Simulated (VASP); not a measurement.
Level of theory: PBE GGA, VASP's PBE PAW potentials (set 64) (plane waves; VASP).

VASP input:

### INCAR
```
! general
SYSTEM =Ga31InAs32
PREC   =Normal
ENCUT  =400
LREAL  =Auto
LASPH  =.True.
ISYM   =0
NELECT =254.0

! electronic loop
EDIFF  =1E-5
NELM   =100
NELMIN =4
ALGO   =Fast
LMAXMIX=4

! smearing
ISMEAR =0
SIGMA  =0.05

! functional
GGA    =PE

! ions
IBRION =2
NSW    =60
ISIF   =2
EDIFFG =-0.03

! output
LWAVE  =.True.
LCHARG =.False.
```

### KPOINTS
```
Automatic mesh
0
gamma
 1 1 1
```

POSCAR:
```
Ga31InAs32
1.0
 11.5222104216   0.0000000000   0.0000000000
  0.0000000000  11.5222104216   0.0000000000
  0.0000000000   0.0000000000  11.5222104216
Ga As In
31 32 1
Cart
  5.7611052108   0.0000000000   0.0000000000
  8.6416578162   2.8805526054   0.0000000000
  8.6416578162   0.0000000000   2.8805526054
  0.0000000000   0.0000000000   0.0000000000
  2.8805526054   2.8805526054   0.0000000000
  5.7611052108   5.7611052108   0.0000000000
  8.6416578162   8.6416578162   0.0000000000
  2.8805526054   0.0000000000   2.8805526054
  5.7611052108   2.8805526054   2.8805526054
  8.6416578162   5.7611052108   2.8805526054
  5.7611052108   0.0000000000   5.7611052108
  8.6416578162   2.8805526054   5.7611052108
  8.6416578162   0.0000000000   8.6416578162
  0.0000000000   5.7611052108   0.0000000000
  2.8805526054   8.6416578162   0.0000000000
  0.0000000000   2.8805526054   2.8805526054
  2.8805526054   5.7611052108   2.8805526054
  5.7611052108   8.6416578162   2.8805526054
  0.0000000000   0.0000000000   5.7611052108
  2.8805526054   2.8805526054   5.7611052108
  8.6416578162   8.6416578162   5.7611052108
  2.8805526054   0.0000000000   8.6416578162
  5.7611052108   2.8805526054   8.6416578162
  8.6416578162   5.7611052108   8.6416578162
  0.0000000000   8.6416578162   2.8805526054
  0.0000000000   5.7611052108   5.7611052108
  2.8805526054   8.6416578162   5.7611052108
  0.0000000000   2.8805526054   8.6416578162
  2.8805526054   5.7611052108   8.6416578162
  5.7611052108   8.6416578162   8.6416578162
  0.0000000000   8.6416578162   8.6416578162
  7.2013815135   1.4402763027   1.4402763027
 10.0819341189   4.3208289081   1.4402763027
 10.0819341189   1.4402763027   4.3208289081
  1.4402763027   1.4402763027   1.4402763027
  4.3208289081   4.3208289081   1.4402763027
  7.2013815135   7.2013815135   1.4402763027
 10.0819341189  10.0819341189   1.4402763027
  4.3208289081   1.4402763027   4.3208289081
  7.2061401864   4.3684732482   4.3613409999
 10.0819341189   7.2013815135   4.3208289081
  7.2013815135   1.4402763027   7.2013815135
 10.0819341189   4.3208289081   7.2013815135
 10.0819341189   1.4402763027  10.0819341189
  1.4402763027   7.2013815135   1.4402763027
  4.3208289081  10.0819341189   1.4402763027
  1.4402763027   4.3208289081   4.3208289081
  4.3316136971   7.2208425269   4.3249423372
  7.2013815135  10.0819341189   4.3208289081
  1.4402763027   1.4402763027   7.2013815135
  4.3332037621   4.3685884703   7.2182615518
  7.1771157384   7.1596250229   7.2191141953
 10.0819341189  10.0819341189   7.2013815135
  4.3208289081   1.4402763027  10.0819341189
  7.2013815135   4.3208289081  10.0819341189
 10.0819341189   7.2013815135  10.0819341189
  1.4402763027  10.0819341189   4.3208289081
  1.4402763027   7.2013815135   7.2013815135
  4.3208289081  10.0819341189   7.2013815135
  1.4402763027   4.3208289081  10.0819341189
  4.3208289081   7.2013815135  10.0819341189
  7.2013815135  10.0819341189  10.0819341189
  1.4402763027  10.0819341189  10.0819341189
  5.7556897719   5.7330140618   5.8004305150
```

POTCAR, in this order: Ga As In (PBE.64 set). Program: vasp_gam.

Output of the run:

### OSZICAR
```
       N       E                     dE             d eps       ncg     rms          rms(c)
DAV:   1     0.152055309246E+04    0.15206E+04   -0.91433E+04   320   0.112E+03
DAV:   2    -0.779326034368E+02   -0.15985E+04   -0.15209E+04   408   0.200E+02
DAV:   3    -0.261570142119E+03   -0.18364E+03   -0.17982E+03   384   0.712E+01
DAV:   4    -0.267439539912E+03   -0.58694E+01   -0.57907E+01   360   0.133E+01
DAV:   5    -0.267593872104E+03   -0.15433E+00   -0.15375E+00   392   0.207E+00    0.210E+01
RMM:   6    -0.263397406161E+03    0.41965E+01   -0.62638E+00   320   0.350E+00    0.123E+01
RMM:   7    -0.262666374033E+03    0.73103E+00   -0.99491E+00   320   0.427E+00    0.262E+00
RMM:   8    -0.262588743467E+03    0.77631E-01   -0.17141E+00   320   0.227E+00    0.928E-01
RMM:   9    -0.262548615456E+03    0.40128E-01   -0.12808E-01   323   0.669E-01    0.360E-01
RMM:  10    -0.262557882512E+03   -0.92671E-02   -0.82423E-02   323   0.400E-01    0.328E-01
RMM:  11    -0.262553829451E+03    0.40531E-02   -0.21250E-02   320   0.248E-01    0.418E-02
RMM:  12    -0.262554031132E+03   -0.20168E-03   -0.24306E-03   326   0.886E-02    0.521E-02
RMM:  13    -0.262554239352E+03   -0.20822E-03   -0.11121E-03   329   0.505E-02    0.598E-02
RMM:  14    -0.262554050299E+03    0.18905E-03   -0.37881E-04   320   0.317E-02    0.138E-02
RMM:  15    -0.262554051605E+03   -0.13058E-05   -0.16049E-04   321   0.167E-02    0.382E-03
RMM:  16    -0.262554053420E+03   -0.18156E-05   -0.18456E-05   203   0.734E-03
   1 F= -.26255405E+03 E0= -.26251596E+03  d E =-.262554E+03
       N       E                     dE             d eps       ncg     rms          rms(c)
DAV:   1    -0.262973981580E+03   -0.41993E+00   -0.21133E+01   344   0.784E+00    0.214E+00
RMM:   2    -0.263071959945E+03   -0.97978E-01   -0.11741E+00   320   0.168E+00    0.649E-01
RMM:   3    -0.263084232774E+03   -0.12273E-01   -0.16566E-01   329   0.676E-01    0.356E-01
RMM:   4    -0.263085423607E+03   -0.11908E-02   -0.32009E-02   326   0.289E-01    0.138E-01
RMM:   5    -0.263085966510E+03   -0.54290E-03   -0.62654E-03   354   0.126E-01    0.703E-02
RMM:   6    -0.263086026133E+03   -0.59623E-04   -0.10121E-03   331   0.536E-02    0.153E-02
RMM:   7    -0.263086050326E+03   -0.24193E-04   -0.27211E-04   328   0.248E-02    0.811E-03
RMM:   8    -0.263086053455E+03   -0.31296E-05   -0.38470E-05   216   0.101E-02
   2 F= -.26308605E+03 E0= -.26304793E+03  d E =-.532000E+00
       N       E                     dE             d eps       ncg     rms          rms(c)
DAV:   1    -0.263105866230E+03   -0.19816E-01   -0.41842E+00   376   0.341E+00    0.863E-01
RMM:   2    -0.263125710518E+03   -0.19844E-01   -0.23318E-01   320   0.730E-01    0.252E-01
RMM:   3    -0.263128562188E+03   -0.28517E-02   -0.33516E-02   326   0.296E-01    0.117E-01
RMM:   4    -0.263128802802E+03   -0.24061E-03   -0.59794E-03   326   0.124E-01    0.498E-02
RMM:   5    -0.263128890472E+03   -0.87669E-04   -0.10636E-03   338   0.511E-02    0.273E-02
RMM:   6    -0.263128899353E+03   -0.88812E-05   -0.16775E-04   299   0.223E-02    0.526E-03
RMM:   7    -0.263128903249E+03   -0.38959E-05   -0.44476E-05   218   0.105E-02
   3 F= -.26312890E+03 E0= -.26309082E+03  d E =-.574850E+00
       N       E                     dE             d eps       ncg     rms          rms(c)
DAV:   1    -0.263129068262E+03   -0.16891E-03   -0.23315E-02   360   0.251E-01    0.632E-02
RMM:   2    -0.263129178972E+03   -0.11071E-03   -0.12821E-03   316   0.538E-02    0.181E-02
RMM:   3    -0.263129195502E+03   -0.16530E-04   -0.17542E-04   277   0.213E-02    0.908E-03
RMM:   4    -0.263129196795E+03   -0.12935E-05   -0.28306E-05   212   0.868E-03
   4 F= -.26312920E+03 E0= -.26309111E+03  d E =-.575143E+00
       N       E                     dE             d eps       ncg     rms          rms(c)
DAV:   1    -0.263173975554E+03   -0.44780E-01   -0.10812E+00   336   0.187E+00    0.452E-01
RMM:   2    -0.263179616346E+03   -0.56408E-02   -0.75668E-02   320   0.465E-01    0.148E-01
RMM:   3    -0.263180657624E+03   -0.10413E-02   -0.12476E-02   337   0.190E-01    0.805E-02
RMM:   4    -0.263180683280E+03   -0.25656E-04   -0.17675E-03   327   0.737E-02    0.339E-02
RMM:   5    -0.263180710857E+03   -0.27577E-04   -0.38523E-04   327   0.351E-02    0.156E-02
RMM:   6    -0.263180716814E+03   -0.59571E-05   -0.93611E-05   281   0.159E-02
   5 F= -.26318072E+03 E0= -.26314248E+03  d E =-.515200E-01
       N       E                     dE             d eps       ncg     rms          rms(c)
DAV:   1    -0.263187953862E+03   -0.72430E-02   -0.74263E-01   360   0.154E+00    0.362E-01
RMM:   2    -0.263191836222E+03   -0.38824E-02   -0.51304E-02   320   0.382E-01    0.118E-01
RMM:   3    -0.263192579871E+03   -0.74365E-03   -0.86212E-03   340   0.156E-01    0.659E-02
RMM:   4    -0.263192591528E+03   -0.11657E-04   -0.11633E-03   323   0.602E-02    0.274E-02
RMM:   5    -0.263192611833E+03   -0.20305E-04   -0.27025E-04   329   0.292E-02    0.128E-02
RMM:   6    -0.263192615015E+03   -0.31819E-05   -0.65754E-05   263   0.134E-02
   6 F= -.26319262E+03 E0= -.26315426E+03  d E =-.634182E-01
       N       E                     dE             d eps       ncg     rms          rms(c)
DAV:   1    -0.263203743715E+03   -0.11132E-01   -0.40597E-01   352   0.119E+00    0.245E-01
RMM:   2    -0.263206015832E+03   -0.22721E-02   -0.27964E-02   320   0.308E-01    0.826E-02
RMM:   3    -0.263206447233E+03   -0.43140E-03   -0.45181E-03   340   0.124E-01    0.507E-02
RMM:   4    -0.263206431160E+03    0.16073E-04   -0.55886E-04   320   0.473E-02    0.196E-02
RMM:   5    -0.263206445983E+03   -0.14823E-04   -0.15680E-04   324   0.233E-02    0.948E-03
RMM:   6    -0.263206445739E+03    0.24390E-06   -0.40601E-05   235   0.109E-02
   7 F= -.26320645E+03 E0= -.26316798E+03  d E =-.138307E-01
       N       E                     dE             d eps       ncg     rms          rms(c)
DAV:   1    -0.263207945911E+03   -0.14999E-02   -0.97998E-02   352   0.584E-01    0.120E-01
RMM:   2    -0.263208501925E+03   -0.55601E-03   -0.67742E-03   320   0.152E-01    0.403E-02
RMM:   3    -0.263208608038E+03   -0.10611E-03   -0.11081E-03   343   0.613E-02    0.250E-02
RMM:   4    -0.263208603916E+03    0.41225E-05   -0.13680E-04   320   0.233E-02    0.964E-03
RMM:   5    -0.263208607531E+03   -0.36150E-05   -0.38151E-05   236   0.115E-02
   8 F= -.26320861E+03 E0= -.26317011E+03  d E =-.159925E-01
       N       E                     dE             d eps       ncg     rms          rms(c)
DAV:   1    -0.263208641968E+03   -0.38052E-04   -0.45514E-03   368   0.127E-01    0.267E-02
RMM:   2    -0.263208672066E+03   -0.30099E-04   -0.35225E-04   320   0.347E-02    0.928E-03
RMM:   3    -0.263208677386E+03   -0.53199E-05   -0.54652E-05   250   0.141E-02    0.585E-03
RMM:   4    -0.263208677338E+03    0.48760E-07   -0.72734E-06   188   0.540E-03
   9 F= -.26320868E+03 E0= -.26317017E+03  d E =-.160623E-01
       N       E                     dE             d eps       ncg     rms          rms(c)
DAV:   1    -0.263210415347E+03   -0.17380E-02   -0.79892E-02   336   0.525E-01    0.114E-01
RMM:   2    -0.263210877193E+03   -0.46185E-03   -0.56141E-03   320   0.136E-01    0.346E-02
RMM:   3    -0.263210950806E+03   -0.73613E-04   -0.84052E-04   331   0.542E-02    0.200E-02
RMM:   4    -0.263210953658E+03   -0.28523E-05   -0.13000E-04   323   0.216E-02    0.815E-03
RMM:   5    -0.263210955918E+03   -0.22598E-05   -0.24917E-05   215   0.977E-03
  10 F= -.26321096E+03 E0= -.26317242E+03  d E =-.227858E-02
```

### OUTCAR
```
------------------------ aborting loop because EDIFF is reached ----------------------------------------
  FORCE on cell =-STRESS in cart. coord.  units (eV):
  Direction    XX          YY          ZZ          XY          YZ          ZX
  --------------------------------------------------------------------------------------
  Total      -10.0407660    -10.0286243    -10.0319537     -0.1901824     -0.0035281     -0.1175071
  in kB      -10.5164708    -10.5037539    -10.5072411     -0.1991928     -0.0036953     -0.1230743
  external PRESSURE =     -10.5091553 kB  Pullay stress =       0.0000000 kB
  volume of cell :     1529.70
      direct lattice vectors                 reciprocal lattice vectors
    11.522210422  0.000000000  0.000000000     0.086788903  0.000000000  0.000000000
     0.000000000 11.522210422  0.000000000     0.000000000  0.086788903  0.000000000
     0.000000000  0.000000000 11.522210422     0.000000000  0.000000000  0.086788903
  FREE ENERGIE OF THE ION-ELECTRON SYSTEM (eV)
  ---------------------------------------------------
  free  energy   TOTEN  =      -263.2109559180 eV

  energy  without entropy=     -263.1338766172  energy(sigma->0) =     -263.17241627

 reached required accuracy - stopping structural energy minimisation
```
(Selected blocks of OUTCAR.)

CONTCAR:
```
Ga31InAs32
   1.00000000000000
    11.5222104216000005    0.0000000000000000    0.0000000000000000
     0.0000000000000000   11.5222104216000005    0.0000000000000000
     0.0000000000000000    0.0000000000000000   11.5222104216000005
  Ga              As              In
    31    32     1
Direct
     0.5000240021637448    0.0000974835561363    0.0001411553608994
     0.7500431560677983    0.2497757162037554    0.0002151149410546
     0.7500357732049835    0.0000072207990844    0.2500023218145033
     0.9999941541690306    0.9999562871423965    0.9999379248233103
     0.2501470220721755    0.2499982696613452    0.0001082646507699
     0.4999393100243391    0.4998662597544359    0.0001238924007595
     0.7500261968301724    0.7500112632965850    0.9998772050712315
     0.2501216347285970    0.0001688391007691    0.2500706307039006
     0.5002065020168834    0.2484817282959162    0.2484636132723463
     0.7521709717239281    0.5005566553236072    0.2480000491527280
     0.4999579895838180    0.0000449203118740    0.4998879529314541
     0.7520960124943654    0.2480163395999168    0.5003577765794355
     0.7500166559206187    0.9999610041126528    0.7499284122902772
     0.9999517051223892    0.4999591603182857    0.0002209146950946
     0.2498684162491017    0.7501117761947146    0.0002292080915750
     0.0000653205679526    0.2500243307182379    0.2500172687268705
     0.2482106012846777    0.4998315341429510    0.2480823893839826
     0.5005149115955355    0.7521793534798609    0.2479115742429161
     0.9998936503571421    0.9999372673666884    0.4999481347489930
     0.2480637763227521    0.2481397038544873    0.4998791038556358
     0.7517207487318764    0.7516340065172240    0.5000573432657658
     0.2499746913820590    0.0000342834041466    0.7499798382635069
     0.5003229143811477    0.2478827519878729    0.7522083554543083
     0.7523135945311377    0.4993549089461971    0.7524147064615752
     0.0000760161075473    0.7500577793838397    0.2499872328134495
     0.0000463066842753    0.4999183028659674    0.4998648821613760
     0.2479027092113666    0.7522473223382001    0.5003288154514480
     0.0001489268173828    0.2498452072564082    0.7499827767084526
     0.2473313913158884    0.5009800771293353    0.7526908163937398
     0.4996472098313594    0.7521542125294128    0.7522771681711139
     0.9998519213939466    0.7501383493149743    0.7499266126867167
     0.6250900419636961    0.1243158645539467    0.1244942374557893
     0.8757583700067895    0.3748633515424853    0.1243601781429042
     0.8757987527028522    0.1242754958631457    0.3748910610222582
     0.1250192109635520    0.1250263200465118    0.1250469556237933
     0.3751213654041892    0.3750018148319633    0.1251137634526785
     0.6250323586051013    0.6250501508419346    0.1248170443701137
     0.8749967878444951    0.8750201838103915    0.1250273968152443
     0.3751351226906726    0.1251622960430259    0.3750876196423598
     0.6321390704899044    0.3687683935266833    0.3686771887885884
     0.8751865055023845    0.6251639660199987    0.3751554785159888
     0.6249752674089133    0.1249127261109807    0.6250045288051937
     0.8753136293890501    0.3749561142145598    0.6250838949123770
     0.8750032593135949    0.1250013747281581    0.8750236927894709
     0.1242184316626080    0.6251398467797452    0.1243611238199112
     0.3748590197243071    0.8759238941650719    0.1243215910261355
     0.1250044746885188    0.3750641425986865    0.3750340684466462
     0.3682018197096437    0.6323056419415197    0.3682491190109263
     0.6251153276953628    0.8751284569404038    0.3751746005653994
     0.1242195028638356    0.1241676922491686    0.6251358028833695
     0.3672373203947658    0.3680892017585246    0.6332220652783703
     0.6319665067998805    0.6317822089682482    0.6328602457265466
     0.8756488878538146    0.8757787422012150    0.6251274142881980
     0.3748482287745721    0.1241727937891830    0.8759112641911597
     0.6250470612869916    0.3748821323807712    0.8754094377211619
     0.8759524298696183    0.6251960326511103    0.8759563766589009
     0.1242155794703076    0.8759537809916617    0.3748827335708095
     0.1247007776157921    0.6251874932843421    0.6249635220275077
     0.3750210281944784    0.8752331871178645    0.6250760279385410
     0.1240479983713353    0.3748362098953507    0.8760994614340253
     0.3749644981918778    0.6251953977723551    0.8754920115233177
     0.6251634293730866    0.8759777472014854    0.8759341869169456
     0.1249945935673255    0.8750287464929257    0.8750252064280590
     0.4991661487186991    0.4999732837793003    0.5011492446381224
```

The cell is charged, with a uniform compensating background. The supercell is sampled at Γ alone, which is coarse: total energies, pressure and levels can be off, energies of defects by several tenths of an eV.

The cell is a supercell with a defect, built from GaAs (zinc blende): In_Ga, charge +2. In has as many valence electrons as the Ga it replaces, and the two missing electrons are taken from the top of the valence band, where the holes are shared among three nearly degenerate levels. So this is a host cell with two band holes, not a true +2 charge state of the defect. The run is not spin-polarised, so no state with unpaired spins was tried.
